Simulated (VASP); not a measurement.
Write the native input for VASP 6.6.1 that does the following.

```
Task                   : relaxation of cell and atoms
Functional             : BLYP
Dispersion             : D3
Potentials or basis    : VASP PAW PBE potentials, release 64 (Li_sv, Zn)
Cutoff                 : 600 eV
k mesh                 : 5 × 5 × 5
Occupations            : fermi-dirac, width 0.05 eV
Spin                   : no spin polarisation
Further INCAR settings : ALGO = Normal; EDIFF = 1e-06; IBRION = 2; EDIFFG = -0.01; NSW = 60; ISIF = 3
```

The structure of Li3Zn lies in POSCAR:

```
Li3Zn
1.0
    4.0549600000      0.0000000000      0.0000000000
    0.0000000000      4.0549600000      0.0000000000
    0.0000000000      0.0000000000      4.0549600000
Li Zn
3 1
Direct
    0.5000000000      0.0000000000      0.0000000000
    0.0000000000      0.5000000000      0.0000000000
    0.0000000000      0.0000000000      0.5000000000
    0.5000000000      0.5000000000      0.5000000000
```

The cell was built by a generator and needn't be a form met in nature.

The input as run:

INCAR

```
SYSTEM = Li3Zn
AGGAC = 1.0
AGGAX = 1.0
ALDAC = 0.0
ALDAX = 1.0
ALGO = Normal
EDIFF = 1E-6
EDIFFG = -0.01
ENCUT = 600
GGA = B5
IBRION = 2
ISIF = 3
ISMEAR = -1
IVDW = 11
LASPH = .True.
LCHARG = .False.
LREAL = .False.
LWAVE = .False.
NELM = 80
NSW = 60
PREC = Accurate
SIGMA = 0.05
VDW_S6 = 1.0
VDW_S8 = 1.682
VDW_SR = 1.094
VDW_SR8 = 1.0
```

KPOINTS

```
k-points
0
Gamma
  5 5 5
  0 0 0
```

Potentials or basis: VASP PAW PBE potentials, release 64 (Li_sv, Zn).

Command:

```bash
$ cat potpaw_PBE.64/Li_sv/POTCAR potpaw_PBE.64/Zn/POTCAR > POTCAR
$ mpirun -np 1 vasp_std > vasp.out
```

Results of the run:

The relaxed volume is 14.87 Å³/atom. The relaxed cell is a = 3.904 Å, b = 3.904 Å, c = 3.904 Å, α = 90.00°, β = 90.00°, γ = 90.00°, the space group after relaxing (to 0.05 Å) is Pm-3m (No. 221) and the energy gained by relaxing is 10.0 meV/atom. The ionic steps are 4, the pressure after relaxing is 0.0 GPa and the band gap on the k mesh is none (metal or under the smearing width). The dispersion energy per atom is -0.408 eV.

Caveat: the cutoff is under 1.25 times the usual one of these potentials, so pressure, stress and relaxed cells hold a basis-set (Pulay) error; the PAW data sets were made with another functional, which shifts forces and pressure a little; pairwise dispersion overbinds metals, which lowers pressure and volume.

Run time: 2.5 min on 1 thread of AMD EPYC 7R43 64-Core Processor (Zen 3) (shared host), peak memory 0.13 GiB.
